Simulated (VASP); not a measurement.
All values below come from PBE GGA, VASP's PBE PAW potentials (set 64) (plane waves; VASP 6.6.1).

Input for VASP

**INCAR**
```
LREAL = Auto   # projection in real space or not
MAGMOM = 63*0.0317
ISIF = 2
ENCUT = 400   # plane-wave cut-off (eV)
NELM = 100
NSW = 60   # most ionic steps
IBRION = 2   # conjugate gradients
SIGMA = 0.05   # width (eV)
ISPIN = 2
ALGO = Fast   # Davidson, then RMM-DIIS
NELMIN = 4
EDIFFG = -0.03   # ionic stop
EDIFF = 1E-5   # SCF stop (eV)
LASPH = T
SYSTEM = C32Si31
LCHARG = F
LORBIT = 10
LWAVE = T
NUPDOWN = 2
ISMEAR = 0   # Gaussian
GGA = PE   # PBE
PREC = Normal
ISYM = 0
```

File POSCAR:
```
C32Si31
1.0
  8.7583314355   0.0000000000   0.0000000000
  0.0000000000   8.7583314355   0.0000000000
  0.0000000000   0.0000000000   8.7583314355
Si C
31 32
Cart
  4.3791657178   0.0000000000   0.0000000000
  6.5687485766   2.1895828589   0.0000000000
  6.5687485766   0.0000000000   2.1895828589
  0.0000000000   0.0000000000   0.0000000000
  2.1895828589   2.1895828589   0.0000000000
  4.3791657178   4.3791657178   0.0000000000
  6.5687485766   6.5687485766   0.0000000000
  2.1895828589   0.0000000000   2.1895828589
  4.3547650064   2.1463342182   2.2324899246
  6.5578094207   4.3669916371   2.2048048389
  4.3791657178   0.0000000000   4.3791657178
  6.5958293374   2.1706911380   4.4271964073
  6.5687485766   0.0000000000   6.5687485766
  0.0000000000   4.3791657178   0.0000000000
  2.1895828589   6.5687485766   0.0000000000
  0.0000000000   2.1895828589   2.1895828589
  2.1583681656   4.4016921462   2.2013803313
  4.3876350242   6.5792147827   2.1701831547
  0.0000000000   0.0000000000   4.3791657178
  2.2294683002   2.1815602273   4.3843944416
  6.5448470901   6.5276194522   4.3966298306
  2.1895828589   0.0000000000   6.5687485766
  4.3578742140   2.1969836489   6.5835326401
  6.5560227210   4.3722991859   6.5579933456
  0.0000000000   6.5687485766   2.1895828589
  0.0000000000   4.3791657178   4.3791657178
  2.1881815258   6.5278646855   4.3772038515
  0.0000000000   2.1895828589   6.5687485766
  2.1603037569   4.3418639842   6.5781024746
  4.3799014176   6.5256926193   6.5223031450
  0.0000000000   6.5687485766   6.5687485766
  5.4739571472   1.0947914294   1.0947914294
  7.6635400061   3.2843742883   1.0947914294
  7.6635400061   1.0947914294   3.2843742883
  1.0947914294   1.0947914294   1.0947914294
  3.2843742883   3.2843742883   1.0947914294
  5.4739571472   5.4739571472   1.0947914294
  7.6635400061   7.6635400061   1.0947914294
  3.2843742883   1.0947914294   3.2843742883
  5.4786428545   3.3313101865   3.3242772463
  7.6635400061   5.4739571472   3.2843742883
  5.4739571472   1.0947914294   5.4739571472
  7.6635400061   3.2843742883   5.4739571472
  7.6635400061   1.0947914294   7.6635400061
  1.0947914294   5.4739571472   1.0947914294
  3.2843742883   7.6635400061   1.0947914294
  1.0947914294   3.2843742883   3.2843742883
  3.2949981443   5.4931291347   3.2884293958
  5.4739571472   7.6635400061   3.2843742883
  1.0947914294   1.0947914294   5.4739571472
  3.2965658857   3.3314152865   5.4905892186
  5.4686233233   5.4462808199   5.5126952471
  7.6635400061   7.6635400061   5.4739571472
  3.2843742883   1.0947914294   7.6635400061
  5.4739571472   3.2843742883   7.6635400061
  7.6635400061   5.4739571472   7.6635400061
  1.0947914294   7.6635400061   3.2843742883
  1.0947914294   5.4739571472   5.4739571472
  3.2843742883   7.6635400061   5.4739571472
  1.0947914294   3.2843742883   7.6635400061
  3.2843742883   5.4739571472   7.6635400061
  5.4739571472   7.6635400061   7.6635400061
  1.0947914294   7.6635400061   7.6635400061
```

### KPOINTS
```
Automatic
0
gamma
 1 1 1
0 0 0
```

POTCAR, in this order: Si C (PBE.64 set). Program: vasp_gam.

The supercell is sampled at Γ alone, which is coarse: total energies, pressure and levels can be off, energies of defects by several tenths of an eV.

NUPDOWN holds the cell moment at 2 μB. Estimate the energy per atom (σ→0).

energy per atom (σ→0): -7.395 eV/atom

### OSZICAR
```
...
RMM:   4    -0.465886716241E+03   -0.67096E-06   -0.11676E-05   384   0.785E-03
  13 F= -.46588672E+03 E0= -.46588671E+03  d E =-.191042E-02  mag=     2.0000
       N       E                     dE             d eps       ncg     rms          rms(c)
DAV:   1    -0.465887105810E+03   -0.39024E-03   -0.55063E-02   672   0.624E-01    0.657E-02
RMM:   2    -0.465887143629E+03   -0.37819E-04   -0.10160E-03   636   0.800E-02    0.307E-02
RMM:   3    -0.465887136857E+03    0.67721E-05   -0.18805E-04   640   0.321E-02    0.159E-02
RMM:   4    -0.465887138048E+03   -0.11913E-05   -0.47540E-05   498   0.155E-02
  14 F= -.46588714E+03 E0= -.46588714E+03  d E =-.421808E-03  mag=     2.0000
```

The cell is a supercell with a defect, built from SiC (zinc blende): vac_Si.
